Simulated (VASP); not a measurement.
# YAu2 (P4/mmm) in VASP: notebook, part 2 of 2

VASP 6.6.1. The steps go on from the part before.

## Step 4: Relaxation of cell and atoms, PBE (ordered superstructure of fcc with vacancies (P4/mmm, No. 123))

File INCAR:

```
ALGO = Normal
EDIFF = 1E-7
EDIFFG = -0.04
ENCUT = 600
GGA = PE
IBRION = 2
ISIF = 3
ISMEAR = 0
LASPH = T
LCHARG = F
LREAL = F
LWAVE = F
NELM = 100
NSW = 90
PREC = Accurate
SIGMA = 0.1
```

File KPOINTS:

```
k-points
0
Gamma
  4 4 4
```

File POSCAR:

```
YAu2
1.0
    4.3587812400      0.0000000000      0.0000000000
    0.0000000000      4.3587812400      0.0000000000
    0.0000000000      0.0000000000      4.3587812400
Y Au
1 2
Direct
    0.0000000000      0.0000000000      0.0000000000
    0.0000000000      0.5000000000      0.5000000000
    0.5000000000      0.0000000000      0.5000000000
```

Potentials or basis: VASP PAW PBE potentials, release 64 (Y_sv, Au).

On the command line:

```sh
cat potpaw_PBE.64/Y_sv/POTCAR potpaw_PBE.64/Au/POTCAR > POTCAR
mpirun -np 1 vasp_std > vasp.out
```

OUTCAR:

```text
EDIFF = 1E-7
   EDIFFG = -0.04
   ENCUT = 600
   GGA = PE
   IBRION = 2
   ISIF = 3
   ISMEAR = 0
   LASPH = T
   LREAL = F
   NELM = 100
   NSW = 90
   PREC = Accurate

 ion  position               nearest neighbor table
   1  0.000  0.000  0.000-   2 3.08   3 3.08   2 3.08   3 3.08   2 3.08   2 3.08   3 3.08   3 3.08

   2  0.000  0.500  0.500-   1 3.08   3 3.08   1 3.08   1 3.08   3 3.08   1 3.08   3 3.08   3 3.08

   3  0.500  0.000  0.500-   1 3.08   2 3.08   1 3.08   2 3.08   1 3.08   2 3.08   1 3.08   2 3.08

  LATTYP: Found a simple cubic cell.
 ALAT       =     4.3587812400

  Lattice vectors:

 A1 = (   4.3587812400,   0.0000000000,   0.0000000000)
 A2 = (   0.0000000000,   4.3587812400,   0.0000000000)
 A3 = (   0.0000000000,   0.0000000000,   4.3587812400)

Analysis of symmetry for initial positions (statically):
=====================================================================
 Subroutine PRICEL returns:
 Original cell was already a primitive cell.

 Routine SETGRP: Setting up the symmetry group for a
 simple cubic supercell.

 Subroutine GETGRP returns: Found 16 space group operations
 (whereof 16 operations were pure point group operations)
 out of a pool of 48 trial point group operations.

The static configuration has the point symmetry D_4h.

Analysis of symmetry for dynamics (positions and initial velocities):
=====================================================================
 Subroutine PRICEL returns:
 Original cell was already a primitive cell.

 Routine SETGRP: Setting up the symmetry group for a
 simple cubic supercell.

 Subroutine GETGRP returns: Found 16 space group operations
 (whereof 16 operations were pure point group operations)
 out of a pool of 48 trial point group operations.

The dynamic configuration has the point symmetry D_4h.

 Subroutine INISYM returns: Found 16 space group operations
 (whereof 16 operations are pure point group operations),
 and found     1 'primitive' translations

----------------------------------------------------------------------------------------

                                     Primitive cell

  volume of cell :      82.8124

  direct lattice vectors                    reciprocal lattice vectors
     4.358781240  0.000000000  0.000000000     0.229421929  0.000000000  0.000000000
     0.000000000  4.358781240  0.000000000     0.000000000  0.229421929  0.000000000
     0.000000000  0.000000000  4.358781240     0.000000000  0.000000000  0.229421929

  length of vectors
     4.358781240  4.358781240  4.358781240     0.229421929  0.229421929  0.229421929

  position of ions in fractional coordinates (direct lattice)
     0.000000000  0.000000000  0.000000000
     0.000000000  0.500000000  0.500000000
     0.500000000  0.000000000  0.500000000

  ion indices of the primitive-cell ions
   primitive index   ion index
                 1           1
                 2           2
                 3           3

----------------------------------------------------------------------------------------

 KPOINTS: k-points

Automatic generation of k-mesh.
 Grid dimensions read from file:
 generate k-points for:    4    4    4

 Generating k-lattice:

  Cartesian coordinates                     Fractional coordinates (reciprocal lattice)
     0.057355482  0.000000000  0.000000000     0.250000000  0.000000000  0.000000000
     0.000000000  0.057355482  0.000000000     0.000000000  0.250000000  0.000000000
     0.000000000  0.000000000  0.057355482     0.000000000  0.000000000  0.250000000

  Length of vectors
     0.057355482  0.057355482  0.057355482

  Shift w.r.t. Gamma in fractional coordinates (k-lattice)
     0.000000000  0.000000000  0.000000000

 Subroutine IBZKPT returns following result:
 ===========================================

 Found     18 irreducible k-points:

 Following reciprocal coordinates:
            Coordinates               Weight
  0.000000  0.000000  0.000000      1.000000
  0.250000  0.000000  0.000000      4.000000
  0.000000  0.000000  0.250000      2.000000
  0.500000  0.000000  0.000000      2.000000
  0.000000  0.000000  0.500000      1.000000
  0.250000  0.250000  0.000000      4.000000
[... 10 lines left out ...]
  0.250000  0.500000  0.500000      4.000000
  0.500000  0.500000  0.500000      1.000000
   k-points           NKPTS =     18   k-points in BZ     NKDIM =     18   number of bands    NBANDS=     20
   number of dos      NEDOS =    301   number of ions     NIONS =      3
   total plane-waves  NPLWV =  46656
   dimension x,y,z NGX =    36 NGY =   36 NGZ =   36
   dimension x,y,z NGXF=    72 NGYF=   72 NGZF=   72
   ions per type =               1   2
   NGX,Y,Z   is equivalent  to a cutoff of  13.73, 13.73, 13.73 a.u.
   NGXF,Y,Z  is equivalent  to a cutoff of  27.46, 27.46, 27.46 a.u.
 SYSTEM =  unknown system
   PREC   = accura    normal or accurate (medium, high low for compatibility)
   ISTART =      0    job   : 0-new  1-cont  2-samecut
   ICHARG =      2    charge: 1-file 2-atom 10-const
   ISPIN  =      1    spin polarized calculation?
   LNONCOLLINEAR =      F non collinear calculations
   LSORBIT =      F    spin-orbit coupling
   LASPH  =      T    aspherical Exc in radial PAW
   ENCUT  =  600.0 eV  44.10 Ry    6.64 a.u.   8.71  8.71  8.71*2*pi/ulx,y,z
   NELM   =    100;   NELMIN=  2; NELMDL= -5     # of ELM steps
   EDIFF  = 0.1E-06   stopping-criterion for ELM
   LREAL  =      F    real-space projection
   EDIFFG = -.4E-01   stopping-criterion for IOM
   NSW    =     90    number of steps for IOM
   IBRION =      2    ionic relax: 0-MD 1-quasi-New 2-CG
   NFREE  =      1    steps in history (QN), initial steepest desc. (CG)
   ISIF   =      3    stress and relaxation
   ISYM   =      2    0-nonsym 1-usesym 2-fastsym
   POTIM  = 0.5000    time-step for ionic-motion
   TEBEG  =    0.0;   TEEND  =   0.0 temperature during run
   PSTRESS=    0.0 pullay stress
   NELECT =      33.0000    total number of electrons
   NUPDOWN=      -1.0000    fix difference up-down
   EMIN   =  10.00;   EMAX   =-10.00  energy-range for DOS
   EFERMI =   0.00;   METHOD = LEGACY
   ISMEAR =     0;   SIGMA  =   0.10  broadening in eV -4-tet -1-fermi 0-gaus
   EFERMI_NEDOS =   21; number of points for ismear=-14 and -15
   IALGO  =     38    algorithm
   IMIX   =      4    mixing-type and parameters
     AMIX     =   0.40;   BMIX     =  1.00
     AMIX_MAG =   1.60;   BMIX_MAG =  1.00
  volume/ion in A,a.u.               =      27.60       186.28
  Fermi-wavevector in a.u.,A,eV,Ry     =   1.204706  2.276564 19.746360  1.451317
  Thomas-Fermi vector in A             =   2.340423
   LORBIT       =      0    0 simple, 1 ext, 2 COOP (PROOUT), +10 PAW based schemes
   GGA     = PE    functional components
   LHFCALC =     F    Hartree Fock is set to
   AEXX    =    0.0000 exact exchange contribution
   IVDW    =     0    specifies the selected vdW correction
   LEPSILON=     F    determine dielectric tensor
   LRPA    =     F    only Hartree local field effects (RPA)
 conjugate gradient relaxation of ions
 non-spin polarized calculation
 Gauss-broadening in eV      SIGMA  =   0.10
  energy-cutoff  :      600.00
  volume of cell :       82.81
 maximum number of plane-waves:      2800
 NGX is ok and might be reduce to    36
   NGX = 17   NGY = 17   NGZ = 17

--------------------------------------- Ionic step        1  -------------------------------------------

 number of electron      33.0000002 magnetization

 Free energy of the ion-electron system (eV)
  ---------------------------------------------------
  ext. energy  EPLUGINS =         0.00000000
  ---------------------------------------------------
  free energy    TOTEN  =       -14.17195913 eV

  energy without entropy =      -14.16234766  energy(sigma->0) =      -14.16715339

 E-fermi :   4.4520     XC(G=0):  -9.8773

 val. band max:        4.4407782502   @ k =   0.2500   0.2500   0.0000
 cond. band min:       4.5349513695   @ k =   0.2500   0.0000   0.5000
 fundamental gap:      0.0941731193
 Fermi energy:         4.4519507055

 k-point     1 :       0.0000    0.0000    0.0000
  band No.  band energies     occupation
      1     -39.2397      2.00000
      2     -19.1784      2.00000
      3     -19.1784      2.00000
      4     -19.1129      2.00000
      5      -2.5852      2.00000
      6      -0.8313      2.00000
[... 12 lines left out ...]
     19       6.9813      0.00000
[... 535 lines left out ...]
  energy  without entropy=      -14.3071365135  energy(sigma->0) =      -14.31066487

--------------------------------------- Ionic step        5  -------------------------------------------

 number of electron      32.9999996 magnetization

 Free energy of the ion-electron system (eV)
  ---------------------------------------------------
  ext. energy  EPLUGINS =         0.00000000
  ---------------------------------------------------
  free energy    TOTEN  =       -14.33847859 eV

  energy without entropy =      -14.33452999  energy(sigma->0) =      -14.33650429

 E-fermi :   5.0422     XC(G=0): -10.2378

 val. band max:        4.9615272262   @ k =   0.2500   0.5000   0.5000
 cond. band min:       5.1044803179   @ k =   0.0000   0.0000   0.2500
 fundamental gap:      0.1429530917
 Fermi energy:         5.0422396814

 k-point     1 :       0.0000    0.0000    0.0000
  band No.  band energies     occupation
      1     -38.2099      2.00000
      2     -18.1993      2.00000
      3     -18.1993      2.00000
      4     -18.1247      2.00000
      5      -2.3389      2.00000
      6      -0.6707      2.00000
[... 12 lines left out ...]
     19       7.3617      0.00000
[... 420 lines left out ...]
  FREE ENERGIE OF THE ION-ELECTRON SYSTEM (eV)
  ---------------------------------------------------
  free  energy   TOTEN  =       -14.3384785856 eV

  energy  without entropy=      -14.3345299910  energy(sigma->0) =      -14.33650429

 reached required accuracy - stopping structural energy minimisation
```

OSZICAR:

```text
N       E                     dE             d eps       ncg     rms          rms(c)
DAV:   1     0.192364835688E+03    0.19236E+03   -0.17672E+04   720   0.171E+03
DAV:   2    -0.570403627590E+01   -0.19807E+03   -0.18733E+03   796   0.337E+02
DAV:   3    -0.148908664603E+02   -0.91868E+01   -0.89725E+01  1196   0.546E+01
DAV:   4    -0.151631279815E+02   -0.27226E+00   -0.26993E+00   908   0.861E+00
[... 57 lines left out ...]
DAV:   6    -0.143384723974E+02   -0.67962E-06   -0.12360E-04   968   0.737E-02    0.627E-02
DAV:   7    -0.143384785106E+02   -0.61132E-05   -0.12099E-05   792   0.272E-02    0.226E-02
DAV:   8    -0.143384782977E+02    0.21295E-06   -0.48462E-06   812   0.155E-02    0.276E-03
DAV:   9    -0.143384784932E+02   -0.19552E-06   -0.82789E-07   996   0.480E-03    0.370E-03
DAV:  10    -0.143384785856E+02   -0.92417E-07   -0.89576E-08   472   0.186E-03
   5 F= -.14338479E+02 E0= -.14336504E+02  d E =-.377875E-01
```

Wall time 1.9 min (1 thread of AMD EPYC 9R45 (Zen 5), shared host); peak memory 0.21 GiB.

Results:

* Free energy: -14.3385 eV
* Relaxed volume: 25.52 Å³/atom
* Relaxed cell: a = 4.390 Å, b = 4.390 Å, c = 3.973 Å, α = 90.00°, β = 90.00°, γ = 90.00°
* Space group after relaxing (to 0.05 Å): P4/mmm (No. 123)
* Energy gained by relaxing: 55.5 meV/atom
* Ionic steps: 5
* Pressure after relaxing: 0.1 GPa
* Band gap on the k mesh: none (metal or under the smearing width)

The path:
```tsv
step	energy change (eV)	largest force (eV/Å)	pressure (GPa)	volume (Å³)
1	0.0000	0.0000	-4.85	82.81
2	-0.1047	0.0000	3.30	73.17
3	-0.1287	0.0000	0.43	75.83
4	-0.1422	0.0000	0.29	76.04
5	-0.1665	0.0000	0.13	76.57
```

Final structure:
```
Y Au
1.0
     4.38980    0.00000    0.00000
     0.00000    4.38980    0.00000
     0.00000    0.00000    3.97329
Y Au
1 2
Direct
  0.00000 0.00000 0.00000
  0.00000 0.50000 0.50000
  0.50000 0.00000 0.50000
```

Caveat: the k mesh is coarse (spacing up to 0.36 Å⁻¹), so the values aren't converged. Spin-orbit coupling is left out, which matters for the levels of Au.

## Step 5: Overview

| task | cell | k mesh | cutoff (eV) | smearing | mesh quality | gap on the mesh (eV) | pressure (GPa) |
| --- | --- | --- | --- | --- | --- | --- | --- |
| single point | cell x2 | 6 × 6 × 4 | 520 | gaussian 0.2 eV | not flagged | none | -0.1 |
| single point | ordered superstructure of fcc with vacancies (P4/mmm, No. 123) | 4 × 4 × 4 | 520 | gaussian 0.1 eV | coarse | none | -0.2 |
| relaxation of cell and atoms | relaxed from: ordered superstructure of fcc with vacancies (P4/mmm, No. 123) | 4 × 4 × 4 | 600 | gaussian 0.1 eV | coarse | none | 0.1 |

Alike in all rows: level PBE; potentials or basis VASP PAW PBE potentials, release 64 (Y_sv, Au); no spin polarisation.

Caveats: some runs use coarse meshes.

Total energies depend on the potentials used, so only differences within one code and one set of settings carry meaning.
